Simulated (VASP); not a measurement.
OSZICAR of a VASP run on MnO2 (rutile):

**OSZICAR**
```
       N       E                     dE             d eps       ncg     rms          rms(c)
DAV:   1     0.704813347917E+03    0.70481E+03   -0.31588E+04  7304   0.232E+03
DAV:   2     0.246355946723E+02   -0.68018E+03   -0.64169E+03  7668   0.626E+02
DAV:   3    -0.618999248124E+02   -0.86536E+02   -0.84022E+02  8898   0.208E+02
DAV:   4    -0.652043500875E+02   -0.33044E+01   -0.30198E+01  8446   0.362E+01
DAV:   5    -0.652660051887E+02   -0.61655E-01   -0.61499E-01  7476   0.547E+00    0.515E+01
DAV:   6    -0.587588306964E+02    0.65072E+01   -0.14816E+02  8716   0.122E+02    0.447E+01
DAV:   7    -0.526433801132E+02    0.61155E+01   -0.95249E+01  9024   0.121E+02    0.227E+01
DAV:   8    -0.506265412266E+02    0.20168E+01   -0.82036E+00  7482   0.305E+01    0.799E+00
DAV:   9    -0.503836040989E+02    0.24294E+00   -0.15085E+00  9344   0.126E+01    0.269E+00
DAV:  10    -0.503945399864E+02   -0.10936E-01   -0.15714E-01  7518   0.324E+00    0.155E+00
DAV:  11    -0.503919970704E+02    0.25429E-02   -0.13051E-02  8222   0.146E+00    0.669E-01
DAV:  12    -0.503905844056E+02    0.14127E-02   -0.10630E-02  8580   0.159E+00    0.219E-01
DAV:  13    -0.503906841943E+02   -0.99789E-04   -0.79827E-04  7692   0.225E-01    0.568E-02
DAV:  14    -0.503906773348E+02    0.68595E-05   -0.14194E-04  9196   0.943E-02    0.410E-02
DAV:  15    -0.503906728181E+02    0.45167E-05   -0.50949E-05  7782   0.975E-02    0.175E-02
DAV:  16    -0.503906725451E+02    0.27301E-06   -0.45618E-06  6620   0.308E-02
   1 F= -.44080819E+02 E0= -.44080725E+02  d E =-.440808E+02  mag=     0.0000
```

Problem. Which electronic solver shows in the log?

Solution. It is blocked Davidson (ALGO = Normal, or the opening steps of other solvers). The INCAR had ALGO = Normal.

Problem. How was spin treated?

Solution. Collinear spin (ISPIN = 2): the summary line carries one mag value, 0.00 μB in the cell. The run is antiferromagnetic: the two Mn atoms carry opposite moments of about 2.3 μB, which cancel.

Problem. Can the final energy be trusted as converged?

Solution. Self-consistency was reached. It stopped with EDIFF = 1E-6, NELM = 100, NSW = 40 and EDIFFG = -0.02 after 1 ionic step (PBEsol GGA, plane waves, VASP's PBE PAW potentials (set 64)).

The compound is MnO2 in the rutile structure. This run relaxes it under an external pressure of 20 GPa, so F and E0 in the summary line include the PV term (F is an enthalpy), unlike the energies in the DAV lines.
